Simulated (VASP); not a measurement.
Output of a VASP run:

**OSZICAR**
```
       N       E                     dE             d eps       ncg     rms          rms(c)
DAV:   1     0.711756113658E+02    0.71176E+02   -0.68191E+03   384   0.109E+03
DAV:   2    -0.419099545233E+01   -0.75367E+02   -0.71212E+02   448   0.201E+02
DAV:   3    -0.869095412788E+01   -0.45000E+01   -0.44561E+01   540   0.445E+01
DAV:   4    -0.893836711992E+01   -0.24741E+00   -0.24720E+00   600   0.964E+00
DAV:   5    -0.894186366706E+01   -0.34965E-02   -0.34964E-02   528   0.109E+00    0.165E+01
DAV:   6    -0.884134610563E+01    0.10052E+00   -0.17356E-01   460   0.248E+00    0.990E+00
DAV:   7    -0.883448044503E+01    0.68657E-02   -0.18736E-01   520   0.297E+00    0.828E-01
DAV:   8    -0.883269581348E+01    0.17846E-02   -0.24723E-02   456   0.803E-01    0.271E-01
DAV:   9    -0.883284750915E+01   -0.15170E-03   -0.85376E-04   504   0.236E-01    0.934E-02
DAV:  10    -0.883292129266E+01   -0.73784E-04   -0.76532E-05   484   0.625E-02    0.192E-02
DAV:  11    -0.883292841950E+01   -0.71268E-05   -0.81111E-06   516   0.216E-02    0.178E-02
DAV:  12    -0.883292841518E+01    0.43158E-08   -0.65959E-07   584   0.533E-03
   1 F= -.88329284E+01 E0= -.88329284E+01  d E =-.763121E-22
```

File OUTCAR:
```
------------------------ aborting loop because EDIFF is reached ----------------------------------------
  FORCE on cell =-STRESS in cart. coord.  units (eV):
  Direction    XX          YY          ZZ          XY          YZ          ZX
  --------------------------------------------------------------------------------------
  Total        0.0057483      0.0057483      0.0057483      0.0000000     -0.0000000      0.0000000
  in kB        0.1272924      0.1272924      0.1272924      0.0000000     -0.0000000      0.0000000
  external PRESSURE =       0.1272924 kB  Pullay stress =       0.0000000 kB
  volume of cell :       72.35
      direct lattice vectors                 reciprocal lattice vectors
     0.000000000  3.307287943  3.307287943    -0.151181273  0.151181273  0.151181273
     3.307287943  0.000000000  3.307287943     0.151181273 -0.151181273  0.151181273
     3.307287943  3.307287943  0.000000000     0.151181273  0.151181273 -0.151181273
 POSITION                                       TOTAL-FORCE (eV/Angst)
 -----------------------------------------------------------------------------------
      0.00000      0.00000      0.00000        -0.000000     -0.000000     -0.000000
      3.30729      3.30729      3.30729         0.000000      0.000000      0.000000
 -----------------------------------------------------------------------------------
    total drift:                                0.000000      0.000000      0.000000
  FREE ENERGIE OF THE ION-ELECTRON SYSTEM (eV)
  ---------------------------------------------------
  free  energy   TOTEN  =        -8.8329284152 eV

  energy  without entropy=       -8.8329284152  energy(sigma->0) =       -8.83292842
```
(Selected blocks of OUTCAR.)

### POSCAR
```
SrTe
1
    0.0000000000     3.3072879434     3.3072879434
    3.3072879434     0.0000000000     3.3072879434
    3.3072879434     3.3072879434     0.0000000000
Sr Te
1 1
Direct
  0.0000000000   0.0000000000   0.0000000000
  0.5000000000   0.5000000000   0.5000000000
```

### Question
Write an INCAR and KPOINTS that could have produced this output.

### Answer
One answer among several that fit: the input of the run itself, PBEsol GGA, plane waves, VASP's PBE PAW potentials (set 64).

### KPOINTS
```
Automatic mesh
0
Gamma
6 6 6
0 0 0
```

INCAR:
```
ALGO = Normal
EDIFF = 1E-7
ENCUT = 480
GGA = PS
ISIF = 2
ISMEAR = 0
LASPH = .TRUE.
LCHARG = .FALSE.
LMAXMIX = 4
LREAL = .FALSE.
LWAVE = .FALSE.
NELM = 100
PREC = Accurate
SIGMA = 0.05
SYSTEM = SrTe
```

POTCAR, in this order: Sr_sv Te (PBE.64 set). Program: vasp_std.

The compound is SrTe in the rock salt structure. It was relaxed first.
